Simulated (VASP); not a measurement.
VASP runs on Zr (hcp) share one base input (PBE GGA, plane waves, VASP's PBE PAW potentials (set 64)) and change the settings named in each case.

POSCAR:
```
Zr
1.0
  1.6520830000  -2.7927280000   0.0000000000
  1.6520830000   2.7927280000   0.0000000000
  0.0000000000   0.0000000000   5.0252640000
Zr
2
direct
  0.3333330000   0.6666670000   0.2500000000
  0.6756180000   0.3422840000   0.7500000000
```

### KPOINTS
```
K-points
0
G
  12 12 7
0 0 0
```

INCAR:
```
# general
SYSTEM =Zr
PREC   =Accurate
ENCUT  =400
LREAL  =.False.
LASPH  =.True.

# electronic loop
EDIFF  =1E-6
NELM   =100
ALGO   =Normal
LMAXMIX=4

# smearing
ISMEAR =1
SIGMA  =0.1

# functional
GGA    =PE

# ions
ISIF   =2

# output
LWAVE  =.False.
LCHARG =.False.
```

POTCAR, in this order: Zr_sv (PBE.64 set). Program: vasp_std.

| change | E(σ→0) (eV/atom) | electronic steps |
|---|---|---|
| base run | -8.5079 | 12 |
| ALGO = Fast | -8.5079 | 19 |
| ALGO = VeryFast (stopped above the ground state) | -8.5026 | 34 |
| ALGO = All | -8.5079 | 19 |
| ALGO = Damped (not converged) | -8.5075 | 100 |
| ALGO = Conjugate | -8.5079 | 19 |

The choice of ALGO should not change the converged energy. Normal, Fast, All and Conjugate agree on -8.5079 eV/atom. VeryFast uses RMM-DIIS alone, which can settle on the wrong eigenstates. Here it stopped at -8.5026 eV/atom, before the step limit, so its energy is not that of the ground state.

Left out are runs that ran out of time, are held back, or changed the cell or the kind of run, fixed moments of cells without a moment, rows past the twelfth, gaps on odd meshes, pressures of charged cells and columns that move by less than the noise.

The compound is Zr in the hcp structure. The cell was not relaxed at this level, it is distorted from the ideal structure.
